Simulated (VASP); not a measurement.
A 63-atom supercell of SiC (zinc blende) holds C vacancy in charge state +2. It is relaxed twice, with the total moment held at 0 and at 2 μB. All values below come from HSE06 screened hybrid, VASP's PBE PAW potentials (set 64) (plane waves; VASP). Settings: PREC = Normal, LREAL = Auto, ISYM = 0, NELECT = 250.0, EDIFF = 1E-5, 400 eV cut-off, 1×1×1 Γ-centred mesh, Gaussian smearing of 0.050 eV, potentials Si C.

The cell is charged, with a uniform compensating background. The supercell is sampled at Γ alone, which is coarse: total energies, pressure and levels can be off, energies of defects by several tenths of an eV.

Problem. Which spin state lies lower, and by how much?

Solution. The state with 0 μB lies lower, by 2.14 eV.

The cell is a supercell with a defect, built from SiC (zinc blende). The cell's shape and the atoms' positions in each spin state come from PBE relaxations; the HSE06 energies are single points on them.
